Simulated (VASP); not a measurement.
These are LDA (Ceperley-Alder, Perdew-Zunger), VASP's LDA PAW potentials (set 64) (plane waves; VASP) values and carry that method's errors.

VASP ran on this input.

**INCAR**
```
ALGO  =  Normal
EDIFF  =  1E-6
EDIFFG  =  -0.02
ENCUT  =  620
IBRION  =  2
ISIF  =  3
ISMEAR  =  1
LASPH  =  .True.
LCHARG  =  .False.
LMAXMIX  =  4
LREAL  =  .False.
LWAVE  =  .False.
NELM  =  100
NSW  =  40
PREC  =  Accurate
PSTRESS  =  450
SIGMA  =  0.1
SYSTEM  =  NbN
```

### KPOINTS
```
Automatic mesh
0
Gamma
15 15 15
0 0 0
```

### POSCAR
```
NbN
1
    0.0000000000     2.1251624516     2.1251624516
    2.1251624516    -0.0000000000     2.1251624516
    2.1251624516     2.1251624516     0.0000000000
Nb N
1 1
Direct
  0.0000000000   0.0000000000   0.0000000000
  0.5000000000   0.5000000000   0.5000000000
```

POTCAR, in this order: Nb_sv N (LDA.64 set). Program: vasp_std.

Output of the run:

File OSZICAR:
```
       N       E                     dE             d eps       ncg     rms          rms(c)
DAV:   1     0.210840408186E+03    0.21084E+03   -0.11436E+04  3120   0.170E+03
DAV:   2    -0.118437094605E+02   -0.22268E+03   -0.21417E+03  3625   0.579E+02
DAV:   3    -0.253505628794E+02   -0.13507E+02   -0.12964E+02  4531   0.122E+02
DAV:   4    -0.261313260992E+02   -0.78076E+00   -0.76788E+00  4657   0.265E+01
DAV:   5    -0.261617159990E+02   -0.30390E-01   -0.30302E-01  4698   0.447E+00    0.143E+01
DAV:   6    -0.228511390424E+02    0.33106E+01   -0.14818E+01  5129   0.409E+01    0.501E+00
DAV:   7    -0.227378105092E+02    0.11333E+00   -0.61771E-01  4682   0.929E+00    0.330E+00
DAV:   8    -0.227217551859E+02    0.16055E-01   -0.14916E-01  4239   0.399E+00    0.910E-01
DAV:   9    -0.227182124290E+02    0.35428E-02   -0.32978E-02  3928   0.163E+00    0.457E-01
DAV:  10    -0.227181499077E+02    0.62521E-04   -0.29876E-03  5223   0.661E-01    0.169E-01
DAV:  11    -0.227180734770E+02    0.76431E-04   -0.45124E-04  4089   0.220E-01    0.330E-02
DAV:  12    -0.227180719671E+02    0.15099E-05   -0.23402E-05  4216   0.617E-02    0.818E-03
DAV:  13    -0.227180715943E+02    0.37274E-06   -0.17968E-06  2730   0.157E-02
   1 F= -.17326587E+02 E0= -.17326591E+02  d E =-.173266E+02
       N       E                     dE             d eps       ncg     rms          rms(c)
DAV:   1    -0.239272673797E+02   -0.12092E+01   -0.81503E+01  3304   0.151E+02    0.161E+01
DAV:   2    -0.220009504847E+02    0.19263E+01   -0.43964E+00  4262   0.350E+01    0.479E+00
DAV:   3    -0.216287701389E+02    0.37218E+00   -0.24635E+00  5292   0.181E+01    0.290E+00
DAV:   4    -0.216766891400E+02   -0.47919E-01   -0.85301E-02  4288   0.355E+00    0.128E+00
DAV:   5    -0.217051192968E+02   -0.28430E-01   -0.72024E-02  5632   0.242E+00    0.779E-01
DAV:   6    -0.217139073769E+02   -0.87881E-02   -0.17663E-02  5986   0.120E+00    0.210E-01
DAV:   7    -0.217133774690E+02    0.52991E-03   -0.10465E-03  4947   0.333E-01    0.460E-02
DAV:   8    -0.217133499982E+02    0.27471E-04   -0.13251E-04  5542   0.954E-02    0.903E-03
DAV:   9    -0.217133501385E+02   -0.14026E-06   -0.37841E-06  3216   0.195E-02
   2 F= -.16995537E+02 E0= -.16995527E+02  d E =0.331051E+00
       N       E                     dE             d eps       ncg     rms          rms(c)
DAV:   1    -0.237365203645E+02   -0.20232E+01   -0.47793E+01  3190   0.119E+02    0.964E+00
DAV:   2    -0.228411868535E+02    0.89533E+00   -0.37271E+00  4505   0.302E+01    0.411E+00
DAV:   3    -0.225510594568E+02    0.29013E+00   -0.14161E+00  5589   0.141E+01    0.151E+00
DAV:   4    -0.225711304931E+02   -0.20071E-01   -0.47021E-02  4201   0.220E+00    0.820E-01
DAV:   5    -0.225908991104E+02   -0.19769E-01   -0.38500E-02  5853   0.124E+00    0.312E-01
DAV:   6    -0.225940564869E+02   -0.31574E-02   -0.46986E-03  5617   0.841E-01    0.137E-01
DAV:   7    -0.225941546476E+02   -0.98161E-04   -0.69838E-04  5199   0.206E-01    0.274E-02
DAV:   8    -0.225941394221E+02    0.15225E-04   -0.35382E-05  4144   0.790E-02    0.213E-02
DAV:   9    -0.225941484250E+02   -0.90029E-05   -0.10353E-05  3983   0.397E-02    0.314E-03
DAV:  10    -0.225941485801E+02   -0.15505E-06   -0.22843E-06  3505   0.112E-02
   3 F= -.17353464E+02 E0= -.17353476E+02  d E =-.268766E-01
       N       E                     dE             d eps       ncg     rms          rms(c)
DAV:   1    -0.225881323007E+02    0.60161E-02   -0.63667E-03  3155   0.135E+00    0.120E-01
DAV:   2    -0.225879967597E+02    0.13554E-03   -0.43087E-04  4236   0.335E-01    0.424E-02
DAV:   3    -0.225879633520E+02    0.33408E-04   -0.17920E-04  5758   0.159E-01    0.207E-02
DAV:   4    -0.225879662565E+02   -0.29045E-05   -0.57249E-06  4043   0.274E-02    0.102E-02
DAV:   5    -0.225879691763E+02   -0.29198E-05   -0.97195E-06  4756   0.234E-02    0.353E-03
DAV:   6    -0.225879692119E+02   -0.35589E-07   -0.25657E-07  1810   0.452E-03
   4 F= -.17353519E+02 E0= -.17353531E+02  d E =-.269313E-01
```

### OUTCAR
```
------------------------ aborting loop because EDIFF is reached ----------------------------------------
  FORCE on cell =-STRESS in cart. coord.  units (eV):
  Direction    XX          YY          ZZ          XY          YZ          ZX
  --------------------------------------------------------------------------------------
  Total        5.2227615      5.2227615      5.2227615      0.0000000      0.0000000      0.0000000
  in kB      448.9951211    448.9951211    448.9951211      0.0000000      0.0000000      0.0000000
  external PRESSURE =      -1.0048789 kB  Pullay stress =     450.0000000 kB
  volume of cell :       18.64
      direct lattice vectors                 reciprocal lattice vectors
     0.000000000  2.104326161  2.104326161    -0.237605752  0.237605752  0.237605752
     2.104326161 -0.000000000  2.104326161     0.237605752 -0.237605752  0.237605752
     2.104326161  2.104326161 -0.000000000     0.237605752  0.237605752 -0.237605752
  FREE ENERGIE OF THE ION-ELECTRON SYSTEM (eV)
  ---------------------------------------------------
  free  energy   TOTEN  =       -22.5879692119 eV

  energy  without entropy=      -22.5880048653  energy(sigma->0) =      -22.58798110
  enthalpy is  TOTEN    =       -17.3535187993 eV   P V=        5.2344504126

 reached required accuracy - stopping structural energy minimisation
```
(Selected blocks of OUTCAR.)

CONTCAR:
```
NbN
   1.00000000000000
     0.0000000000000000    2.1043261606963757    2.1043261606963757
     2.1043261606963757   -0.0000000000000000    2.1043261606963757
     2.1043261606963757    2.1043261606963757   -0.0000000000000000
  Nb              N
     1     1
Direct
     0.0000000000000000    1.0000000000000000    1.0000000000000000
     0.5000000000000000    0.5000000000000000    0.5000000000000000
```

Energy and stress use the plane-wave basis of the starting cell.

The compound is NbN in the rock salt structure, the cubic δ form, which competes with hexagonal ones. This run relaxes it under an external pressure of 45 GPa. Symmetry was kept, so distortions that lower it aren't found. VASP warned that the highest band is occupied, so more bands are needed.
